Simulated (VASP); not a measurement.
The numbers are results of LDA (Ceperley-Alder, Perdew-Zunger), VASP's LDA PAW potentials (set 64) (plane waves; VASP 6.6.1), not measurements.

VASP input:

### KPOINTS
```
K-points
0
Gamma
 9 9 9
```

### INCAR
```
# general
SYSTEM =ZrSi2
PREC   =Accurate
ENCUT  =300   # plane-wave cut-off (eV)
LREAL  =.FALSE.   # projection in real space or not
LASPH  =.TRUE.

# electronic loop
EDIFF  =1E-6
NELM   =100
ALGO   =Normal
LMAXMIX=4

# smearing
ISMEAR =1   # Methfessel-Paxton
SIGMA  =0.136   # width (eV)

# ions
ISIF   =2

# output
LWAVE  =.FALSE.
LCHARG =.FALSE.
```

**POSCAR**
```
ZrSi2
7.3835210
  0.2476932076  -1.0000000000   0.0000000000
  0.2476932076   1.0000000000   0.0000000000
  0.0000000000   0.0000000000   0.4940105134
Zr Si
2 4
direct
  0.8940900000   0.1059100000   0.7500000000
  0.1059100000   0.8940900000   0.2500000000
  0.4485400000   0.5514600000   0.2500000000
  0.5514600000   0.4485400000   0.7500000000
  0.2502500000   0.7497500000   0.7500000000
  0.7497500000   0.2502500000   0.2500000000
```

POTCAR, in this order: Zr_sv Si (LDA.64 set). Program: vasp_std.

At this cut-off the stress carries a Pulay error, which pulls relaxed volumes low. Gaps are read on the run's mesh, which can miss a band edge.

Predict the energy per atom (σ→0), pressure, largest force, band gap (on the k-mesh).

The energy per atom (σ→0) is -7824 meV/atom, the band gap (on the k-mesh) is none (metal, semimetal or under 0.01 eV) and the pressure is -29.2 kbar. The largest force is 0.00391 Ha/bohr.

OSZICAR:
```
...
DAV:   6    -0.470472054795E+02    0.15433E+01   -0.66275E+00  7472   0.128E+01    0.102E+01
DAV:   7    -0.469637884444E+02    0.83417E-01   -0.67716E-01  9704   0.390E+00    0.315E+00
DAV:   8    -0.469465904946E+02    0.17198E-01   -0.74862E-02  7504   0.156E+00    0.728E-01
DAV:   9    -0.469459581770E+02    0.63232E-03   -0.62254E-03  9040   0.487E-01    0.225E-01
DAV:  10    -0.469458725616E+02    0.85615E-04   -0.63402E-04  7872   0.155E-01    0.856E-02
DAV:  11    -0.469458610315E+02    0.11530E-04   -0.11327E-04  8840   0.829E-02    0.162E-02
DAV:  12    -0.469458601825E+02    0.84897E-06   -0.97637E-06  7976   0.207E-02
   1 F= -.46945860E+02 E0= -.46945647E+02  d E =-.638409E-03
```

The structure comes from a computed database's ZrSi2 entry (space group Cmcm). The cell was not relaxed at this level. The run is one of a series of settings (KPOINTS 9×9×9 Γ-centred mesh against the base run), some of them coarse on purpose.
